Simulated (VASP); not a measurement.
Calculation: PBE GGA, VASP's PBE PAW potentials (set 64) (plane waves; VASP).

VASP input:

File KPOINTS:
```
Automatic mesh
0
Gamma
1 1 1
0 0 0
```

INCAR:
```
ALGO=Fast
EDIFF=1E-5
EDIFFG=-0.03
ENCUT=400
GGA=PE
IBRION=2
ISIF=2
ISMEAR=0
ISPIN=2
ISYM=0
LASPH=.True.
LCHARG=.False.
LMAXMIX=4
LORBIT=10
LREAL=Auto
LWAVE=.True.
MAGMOM=62*0.0484
NELECT=249.0
NELM=100
NELMIN=4
NSW=60
NUPDOWN=3
PREC=Normal
SIGMA=0.05
SYSTEM=In31P31
```

File POSCAR:
```
In31P31
1
   11.9995217336     0.0000000000     0.0000000000
    0.0000000000    11.9995217336    -0.0000000000
   -0.0000000000    -0.0000000000    11.9995217336
In P
31 31
Direct
  0.5000000000   0.0000000000   0.0000000000
  0.7500000000   0.2500000000   0.0000000000
  0.7500000000   0.0000000000   0.2500000000
  0.0000000000   0.0000000000   0.0000000000
  0.2500000000   0.2500000000   0.0000000000
  0.5000000000   0.5000000000   0.0000000000
  0.7500000000   0.7500000000   0.0000000000
  0.2500000000   0.0000000000   0.2500000000
  0.5000000000   0.2500000000   0.2500000000
  0.7500000000   0.5000000000   0.2500000000
  0.5000000000   0.0000000000   0.5000000000
  0.7500000000   0.2500000000   0.5000000000
  0.7500000000   0.0000000000   0.7500000000
  0.0000000000   0.5000000000   0.0000000000
  0.2500000000   0.7500000000   0.0000000000
  0.0000000000   0.2500000000   0.2500000000
  0.2500000000   0.5000000000   0.2500000000
  0.5000000000   0.7500000000   0.2500000000
  0.0000000000   0.0000000000   0.5000000000
  0.2500000000   0.2500000000   0.5000000000
  0.7500000000   0.7500000000   0.5000000000
  0.2500000000   0.0000000000   0.7500000000
  0.5000000000   0.2500000000   0.7500000000
  0.7500000000   0.5000000000   0.7500000000
  0.0000000000   0.7500000000   0.2500000000
  0.0000000000   0.5000000000   0.5000000000
  0.2500000000   0.7500000000   0.5000000000
  0.0000000000   0.2500000000   0.7500000000
  0.2500000000   0.5000000000   0.7500000000
  0.5000000000   0.7500000000   0.7500000000
  0.0000000000   0.7500000000   0.7500000000
  0.6250000000   0.1250000000   0.1250000000
  0.8750000000   0.3750000000   0.1250000000
  0.8750000000   0.1250000000   0.3750000000
  0.1250000000   0.1250000000   0.1250000000
  0.3750000000   0.3750000000   0.1250000000
  0.6250000000   0.6250000000   0.1250000000
  0.8750000000   0.8750000000   0.1250000000
  0.3750000000   0.1250000000   0.3750000000
  0.8750000000   0.6250000000   0.3750000000
  0.6250000000   0.1250000000   0.6250000000
  0.8750000000   0.3750000000   0.6250000000
  0.8750000000   0.1250000000   0.8750000000
  0.1250000000   0.6250000000   0.1250000000
  0.3750000000   0.8750000000   0.1250000000
  0.1250000000   0.3750000000   0.3750000000
  0.3742530000   0.6264100000   0.3710710000
  0.6250000000   0.8750000000   0.3750000000
  0.1250000000   0.1250000000   0.6250000000
  0.3738170000   0.3762290000   0.6227090000
  0.6237440000   0.6267420000   0.6280050000
  0.8750000000   0.8750000000   0.6250000000
  0.3750000000   0.1250000000   0.8750000000
  0.6250000000   0.3750000000   0.8750000000
  0.8750000000   0.6250000000   0.8750000000
  0.1250000000   0.8750000000   0.3750000000
  0.1250000000   0.6250000000   0.6250000000
  0.3750000000   0.8750000000   0.6250000000
  0.1250000000   0.3750000000   0.8750000000
  0.3750000000   0.6250000000   0.8750000000
  0.6250000000   0.8750000000   0.8750000000
  0.1250000000   0.8750000000   0.8750000000
```

POTCAR, in this order: In P (PBE.64 set). Program: vasp_gam.

The run wrote:

### OSZICAR
```
...
   8 F= -.24797674E+03 E0= -.24797653E+03  d E =-.417378E-01  mag=     3.0000
       N       E                     dE             d eps       ncg     rms          rms(c)
DAV:   1    -0.247989257084E+03   -0.12512E-01   -0.49536E-01   632   0.111E+00    0.280E-01
RMM:   2    -0.247991880544E+03   -0.26235E-02   -0.28401E-02   632   0.338E-01    0.818E-02
RMM:   3    -0.247992433312E+03   -0.55277E-03   -0.55007E-03   663   0.157E-01    0.817E-02
RMM:   4    -0.247992498039E+03   -0.64728E-04   -0.10650E-03   696   0.679E-02    0.779E-02
RMM:   5    -0.247992438735E+03    0.59304E-04   -0.18275E-04   621   0.302E-02    0.522E-02
RMM:   6    -0.247992426988E+03    0.11748E-04   -0.25959E-04   615   0.235E-02    0.162E-02
RMM:   7    -0.247992424892E+03    0.20958E-05   -0.31623E-05   433   0.119E-02
   9 F= -.24799242E+03 E0= -.24799218E+03  d E =-.156842E-01  mag=     3.0000
       N       E                     dE             d eps       ncg     rms          rms(c)
DAV:   1    -0.247982338745E+03    0.10088E-01   -0.44821E+00   632   0.333E+00    0.893E-01
RMM:   2    -0.248006740258E+03   -0.24402E-01   -0.26316E-01   632   0.102E+00    0.251E-01
RMM:   3    -0.248011906786E+03   -0.51665E-02   -0.51274E-02   667   0.476E-01    0.263E-01
RMM:   4    -0.248012486926E+03   -0.58014E-03   -0.95166E-03   693   0.204E-01    0.259E-01
RMM:   5    -0.248012014286E+03    0.47264E-03   -0.16152E-03   642   0.911E-02    0.187E-01
RMM:   6    -0.248011841660E+03    0.17263E-03   -0.19206E-03   638   0.670E-02    0.593E-02
RMM:   7    -0.248011902929E+03   -0.61269E-04   -0.51581E-04   664   0.386E-02    0.404E-02
RMM:   8    -0.248011850439E+03    0.52490E-04   -0.10821E-04   606   0.188E-02    0.173E-02
RMM:   9    -0.248011852163E+03   -0.17242E-05   -0.14914E-04   612   0.169E-02    0.183E-02
RMM:  10    -0.248011849186E+03    0.29770E-05   -0.16783E-05   399   0.903E-03
  10 F= -.24801185E+03 E0= -.24801141E+03  d E =-.351085E-01  mag=     3.0000
       N       E                     dE             d eps       ncg     rms          rms(c)
DAV:   1    -0.248016403630E+03   -0.45515E-02   -0.91092E-01   656   0.157E+00    0.445E-01
RMM:   2    -0.248021506814E+03   -0.51032E-02   -0.56593E-02   632   0.486E-01    0.108E-01
RMM:   3    -0.248022536816E+03   -0.10300E-02   -0.10699E-02   651   0.228E-01    0.113E-01
RMM:   4    -0.248022671744E+03   -0.13493E-03   -0.21191E-03   694   0.102E-01    0.110E-01
RMM:   5    -0.248022557834E+03    0.11391E-03   -0.40265E-04   636   0.465E-02    0.666E-02
RMM:   6    -0.248022551658E+03    0.61759E-05   -0.49812E-04   636   0.349E-02    0.205E-02
RMM:   7    -0.248022544921E+03    0.67369E-05   -0.56721E-05   521   0.170E-02
  11 F= -.24802254E+03 E0= -.24802203E+03  d E =-.106957E-01  mag=     3.0000
       N       E                     dE             d eps       ncg     rms          rms(c)
DAV:   1    -0.248020213698E+03    0.23380E-02   -0.71106E-01   654   0.138E+00    0.389E-01
RMM:   2    -0.248024273916E+03   -0.40602E-02   -0.44812E-02   632   0.431E-01    0.947E-02
RMM:   3    -0.248025070059E+03   -0.79614E-03   -0.83261E-03   648   0.202E-01    0.101E-01
RMM:   4    -0.248025171594E+03   -0.10154E-03   -0.16535E-03   693   0.910E-02    0.988E-02
RMM:   5    -0.248025080522E+03    0.91072E-04   -0.32680E-04   635   0.418E-02    0.583E-02
RMM:   6    -0.248025079304E+03    0.12182E-05   -0.39896E-04   634   0.313E-02    0.188E-02
RMM:   7    -0.248025072220E+03    0.70840E-05   -0.45729E-05   491   0.152E-02
  12 F= -.24802507E+03 E0= -.24802447E+03  d E =-.132230E-01  mag=     3.0000
       N       E                     dE             d eps       ncg     rms          rms(c)
DAV:   1    -0.248027539691E+03   -0.24604E-02   -0.18104E-01   728   0.745E-01    0.252E-01
RMM:   2    -0.248028623634E+03   -0.10839E-02   -0.13072E-02   632   0.238E-01    0.610E-02
RMM:   3    -0.248028834688E+03   -0.21105E-03   -0.24697E-03   658   0.112E-01    0.530E-02
RMM:   4    -0.248028842553E+03   -0.78649E-05   -0.41329E-04   673   0.488E-02    0.433E-02
RMM:   5    -0.248028826246E+03    0.16307E-04   -0.11887E-04   628   0.241E-02    0.161E-02
RMM:   6    -0.248028830652E+03   -0.44068E-05   -0.43625E-05   492   0.132E-02
  13 F= -.24802883E+03 E0= -.24802808E+03  d E =-.375843E-02  mag=     3.0000
       N       E                     dE             d eps       ncg     rms          rms(c)
DAV:   1    -0.248028882616E+03   -0.56370E-04   -0.41901E-02   736   0.359E-01    0.123E-01
RMM:   2    -0.248029136328E+03   -0.25371E-03   -0.30964E-03   632   0.116E-01    0.305E-02
RMM:   3    -0.248029191805E+03   -0.55477E-04   -0.62482E-04   673   0.549E-02    0.274E-02
RMM:   4    -0.248029192476E+03   -0.67110E-06   -0.90583E-05   613   0.232E-02
  14 F= -.24802919E+03 E0= -.24802836E+03  d E =-.412026E-02  mag=     3.0000
       N       E                     dE             d eps       ncg     rms          rms(c)
DAV:   1    -0.248030856793E+03   -0.16650E-02   -0.10469E-01   632   0.574E-01    0.170E-01
RMM:   2    -0.248031364346E+03   -0.50755E-03   -0.65033E-03   632   0.174E-01    0.460E-02
RMM:   3    -0.248031496747E+03   -0.13240E-03   -0.14680E-03   678   0.839E-02    0.461E-02
RMM:   4    -0.248031500119E+03   -0.33725E-05   -0.20238E-04   653   0.346E-02    0.363E-02
RMM:   5    -0.248031489498E+03    0.10621E-04   -0.80854E-05   627   0.191E-02    0.132E-02
RMM:   6    -0.248031492750E+03   -0.32512E-05   -0.27575E-05   415   0.106E-02
  15 F= -.24803149E+03 E0= -.24803058E+03  d E =-.230027E-02  mag=     3.0000
       N       E                     dE             d eps       ncg     rms          rms(c)
DAV:   1    -0.248031635420E+03   -0.14592E-03   -0.35345E-02   704   0.334E-01    0.101E-01
RMM:   2    -0.248031811060E+03   -0.17564E-03   -0.22903E-03   632   0.102E-01    0.266E-02
RMM:   3    -0.248031862154E+03   -0.51095E-04   -0.54712E-04   691   0.500E-02    0.273E-02
RMM:   4    -0.248031861636E+03    0.51856E-06   -0.63573E-05   575   0.199E-02
  16 F= -.24803186E+03 E0= -.24803091E+03  d E =-.266916E-02  mag=     3.0000
       N       E                     dE             d eps       ncg     rms          rms(c)
DAV:   1    -0.248032628694E+03   -0.76654E-03   -0.12050E-01   632   0.595E-01    0.183E-01
RMM:   2    -0.248033284232E+03   -0.65554E-03   -0.78079E-03   632   0.185E-01    0.426E-02
RMM:   3    -0.248033459361E+03   -0.17513E-03   -0.17721E-03   677   0.891E-02    0.493E-02
RMM:   4    -0.248033470764E+03   -0.11404E-04   -0.26669E-04   691   0.371E-02    0.440E-02
RMM:   5    -0.248033451715E+03    0.19050E-04   -0.63787E-05   587   0.170E-02    0.230E-02
RMM:   6    -0.248033454141E+03   -0.24265E-05   -0.66367E-05   554   0.131E-02
  17 F= -.24803345E+03 E0= -.24803256E+03  d E =-.159251E-02  mag=     3.0000
       N       E                     dE             d eps       ncg     rms          rms(c)
DAV:   1    -0.248033439421E+03    0.12293E-04   -0.31543E-02   696   0.305E-01    0.972E-02
RMM:   2    -0.248033612595E+03   -0.17317E-03   -0.21481E-03   632   0.960E-02    0.227E-02
RMM:   3    -0.248033664650E+03   -0.52056E-04   -0.51760E-04   686   0.470E-02    0.251E-02
RMM:   4    -0.248033666298E+03   -0.16476E-05   -0.64503E-05   568   0.190E-02
  18 F= -.24803367E+03 E0= -.24803280E+03  d E =-.180466E-02  mag=     3.0000
       N       E                     dE             d eps       ncg     rms          rms(c)
DAV:   1    -0.248034075192E+03   -0.41054E-03   -0.12958E-01   632   0.602E-01    0.170E-01
RMM:   2    -0.248034735347E+03   -0.66016E-03   -0.77682E-03   632   0.182E-01    0.436E-02
RMM:   3    -0.248034904045E+03   -0.16870E-03   -0.17240E-03   679   0.873E-02    0.503E-02
RMM:   4    -0.248034916802E+03   -0.12757E-04   -0.26263E-04   678   0.361E-02    0.442E-02
RMM:   5    -0.248034897803E+03    0.19000E-04   -0.65096E-05   572   0.172E-02    0.243E-02
RMM:   6    -0.248034902860E+03   -0.50573E-05   -0.85004E-05   567   0.139E-02
  19 F= -.24803490E+03 E0= -.24803407E+03  d E =-.123656E-02  mag=     3.0000
```

### OUTCAR
```
------------------------ aborting loop because EDIFF is reached ----------------------------------------
  FORCE on cell =-STRESS in cart. coord.  units (eV):
  Direction    XX          YY          ZZ          XY          YZ          ZX
  --------------------------------------------------------------------------------------
  Total        8.0688029      8.0120000      8.0688721     -3.2428187      3.2106347     -3.1813184
  in kB        7.4821753      7.4295022      7.4822394     -3.0070555      2.9772114     -2.9500264
  external PRESSURE =       7.4646390 kB  Pullay stress =       0.0000000 kB
  volume of cell :     1727.79
      direct lattice vectors                 reciprocal lattice vectors
    11.999521734  0.000000000  0.000000000     0.083336655  0.000000000  0.000000000
     0.000000000 11.999521734  0.000000000     0.000000000  0.083336655  0.000000000
     0.000000000  0.000000000 11.999521734     0.000000000  0.000000000  0.083336655
  FREE ENERGIE OF THE ION-ELECTRON SYSTEM (eV)
  ---------------------------------------------------
  free  energy   TOTEN  =      -248.0349028601 eV

  energy  without entropy=     -248.0332355222  energy(sigma->0) =     -248.03406919

 total charge

# of ion       s       p       d       tot
------------------------------------------
    1        1.183   1.336   0.208   2.727
    2        1.182   1.365   0.216   2.763
    3        1.182   1.365   0.216   2.763
    4        1.183   1.351   0.211   2.745
    5        1.181   1.332   0.207   2.719
    6        1.183   1.366   0.214   2.763
    7        1.181   1.333   0.207   2.721
    8        1.181   1.332   0.207   2.720
    9        1.215   1.134   0.154   2.503
   10        1.215   1.133   0.154   2.501
   11        1.183   1.365   0.214   2.761
   12        1.215   1.133   0.154   2.502
   13        1.181   1.332   0.207   2.719
   14        1.183   1.335   0.208   2.726
   15        1.181   1.359   0.213   2.753
   16        1.182   1.365   0.216   2.763
   17        1.184   1.346   0.210   2.740
   18        1.184   1.347   0.210   2.741
   19        1.183   1.335   0.208   2.726
   20        1.184   1.345   0.210   2.739
   21        1.184   1.345   0.209   2.738
   22        1.181   1.359   0.213   2.753
   23        1.184   1.345   0.209   2.738
   24        1.184   1.345   0.209   2.738
   25        1.181   1.333   0.207   2.720
   26        1.183   1.364   0.214   2.761
   27        1.179   1.355   0.209   2.744
   28        1.181   1.332   0.207   2.720
   29        1.179   1.355   0.209   2.744
   30        1.179   1.356   0.209   2.744
   31        1.181   1.358   0.213   2.751
   32        1.041   1.465   0.000   2.505
   33        1.041   1.464   0.000   2.505
   34        1.041   1.464   0.000   2.505
   35        1.040   1.469   0.000   2.509
   36        1.043   1.455   0.000   2.498
   37        1.043   1.455   0.000   2.498
   38        1.040   1.469   0.000   2.509
   39        1.043   1.455   0.000   2.498
   40        1.043   1.455   0.000   2.498
   41        1.043   1.455   0.000   2.498
   42        1.043   1.454   0.000   2.497
   43        1.040   1.469   0.000   2.509
   44        1.042   1.459   0.000   2.501
   45        1.042   1.459   0.000   2.501
   46        1.042   1.471   0.000   2.513
   47        1.071   1.390   0.000   2.461
   48        1.042   1.471   0.000   2.513
   49        1.042   1.459   0.000   2.501
   50        1.071   1.389   0.000   2.461
   51        1.071   1.390   0.000   2.461
   52        1.042   1.459   0.000   2.501
   53        1.042   1.459   0.000   2.501
   54        1.042   1.471   0.000   2.513
   55        1.042   1.459   0.000   2.501
   56        1.047   1.449   0.000   2.496
   57        1.038   1.472   0.000   2.510
   58        1.038   1.472   0.000   2.510
   59        1.047   1.449   0.000   2.496
   60        1.038   1.472   0.000   2.510
   61        1.047   1.449   0.000   2.496
   62        1.043   1.467   0.000   2.510
--------------------------------------------------
tot         69.125  86.251   6.354 161.729

 magnetization (x)

# of ion       s       p       d       tot
------------------------------------------
    1       -0.002   0.008   0.006   0.013
    2        0.019   0.004   0.002   0.025
    3        0.019   0.004   0.002   0.025
    4        0.016   0.000   0.002   0.018
    5        0.002  -0.001   0.002   0.003
    6        0.023   0.001   0.000   0.024
    7        0.002  -0.001   0.002   0.003
    8        0.002  -0.001   0.002   0.003
    9        0.004   0.025   0.000   0.030
   10        0.004   0.026   0.000   0.030
   11        0.023   0.001   0.000   0.024
   12        0.004   0.025   0.000   0.030
   13        0.002  -0.001   0.002   0.003
   14       -0.002   0.008   0.006   0.013
   15        0.013  -0.001   0.002   0.014
   16        0.019   0.004   0.002   0.025
   17        0.014   0.015   0.009   0.038
   18        0.014   0.015   0.009   0.038
   19       -0.002   0.008   0.006   0.013
...
```
(Selected blocks of OUTCAR.)

File CONTCAR:
```
In31P31
   1.00000000000000
    11.9995217336000000    0.0000000000000000    0.0000000000000000
     0.0000000000000000   11.9995217336000000    0.0000000000000000
     0.0000000000000000    0.0000000000000000   11.9995217336000000
  In              P
    31    31
Direct
     0.4992710790357586    0.0010824649994381    0.0009955372428817
     0.7498561286315570    0.2500320313691258    0.9982654336277593
     0.7500023550040920    0.9982663721978147    0.2497993974009096
     0.0004899878020798    0.9994613601320905    0.9992468624066589
     0.2521244437229382    0.2508314392037387    0.0016645685343676
     0.4996591120701530    0.5003324245530063    0.9993683209300475
     0.7491940911300795    0.7479172861644544    0.0016972607654277
     0.2521614891540992    0.0017235964715594    0.2508321274489687
     0.5102012662782699    0.2551444253227454    0.2551452472504481
     0.7448298515552628    0.4898000961674268    0.2551609532453388
     0.4997378973978476    0.9993141807052254    0.5002326161213059
     0.7448285963452616    0.2551761911472158    0.4897599383320910
     0.7491599103673844    0.0017115417713912    0.7478165289383475
     0.9990159039822429    0.5006760074758030    0.0009039472146657
     0.2503007046416190    0.7496446091185825    0.0000700420643023
     0.0017662170429135    0.2498662619574170    0.2496703302996190
     0.2538711659362021    0.5016653545070358    0.2554124719941736
     0.4983324687857163    0.7459554502463717    0.2551058788192540
     0.9989984206696152    0.0011396237500577    0.5004811292554417
     0.2541590599427870    0.2556918942356682    0.5017632426991625
     0.7445568143690550    0.7462367464276015    0.5014514354171136
     0.2503584305492603    0.0005064573664607    0.7496389467271682
     0.4980227591819689    0.2556883576821048    0.7456127278579475
     0.7444400193127803    0.5015258923233462    0.7461183246374699
     0.9982735502663513    0.7479637541935059    0.2507526275085736
     0.0007006545414843    0.5002667299066205    0.5001627695446106
     0.2521333159244308    0.7477444645114381    0.4988162214544199
     0.9983045667371890    0.2508289152175494    0.7478993321449391
     0.2525078462983767    0.4984135391148192    0.7472523899383959
     0.5010301188551196    0.7477327099928138    0.7478866261369518
     0.9996682170176466    0.7496367837693584    0.7495735806668492
     0.6265186279515720    0.1257428068217280    0.1256472122786659
     0.8743638614744618    0.3733799448605031    0.1256076417625176
     0.8743060564495473    0.1257227435489884    0.3732578247791379
     0.1260620488330486    0.1247686590355171    0.1247258607682326
     0.3788861266625738    0.3755987938525005    0.1293171106755675
     0.6244217041346068    0.6211247908495102    0.1291666675751906
     0.8751574388746054    0.8740530796643757    0.1248162833540443
     0.3788604787210755    0.1293222506651271    0.3755925724237872
     0.8707149375480400    0.6211762511242052    0.3754806578905474
     0.6244038120720369    0.1292773538255342    0.6211301132050011
     0.8707317148400860    0.3755399675256121    0.6210737689665670
     0.8749688944355219    0.1249879890842742    0.8739136557444365
     0.1259591206300934    0.6245432900976214    0.1267412692261828
     0.3754144820511847    0.8740476679137122    0.1266460121377867
     0.1256983155300956    0.3750813901487376    0.3751728794656095
     0.3802759262078450    0.6197207267321084    0.3834910554986470
     0.6245698136031994    0.8743157093758657    0.3749850441352504
     0.1259598111352643    0.1269394464647764    0.6242981386546586
     0.3813428400978992    0.3843037032048398    0.6185912755411797
     0.6164634959174055    0.6197688320068910    0.6197222531646779
     0.8732594778848788    0.8741846718566885    0.6243202864093280
     0.3756457082166203    0.1268801128286653    0.8740110108439793
     0.6245102528432361    0.3751884568676766    0.8743301125159669
     0.8731255780291025    0.6244560332687864    0.8740919268654411
     0.1243942859200150    0.8756718750833419    0.3750985915191115
     0.1249012248259491    0.6253293309870164    0.6255932885224678
     0.3744666831994438    0.8751396008532516    0.6255874289489906
     0.1244177455446590    0.3752447293204655    0.8755018570721154
     0.3741538561491061    0.6253504903066188    0.8751027823685580
     0.6247413053204962    0.8756593919092373    0.8757178530265025
     0.1251619323467940    0.8748839479140377    0.8744957480342438
```

The cell is charged, with a uniform compensating background. The supercell is sampled at Γ alone, which is coarse: total energies, pressure and levels can be off, energies of defects by several tenths of an eV.

The cell is a supercell with a defect, built from InP (zinc blende): vac_In-vac_P, charge -1.
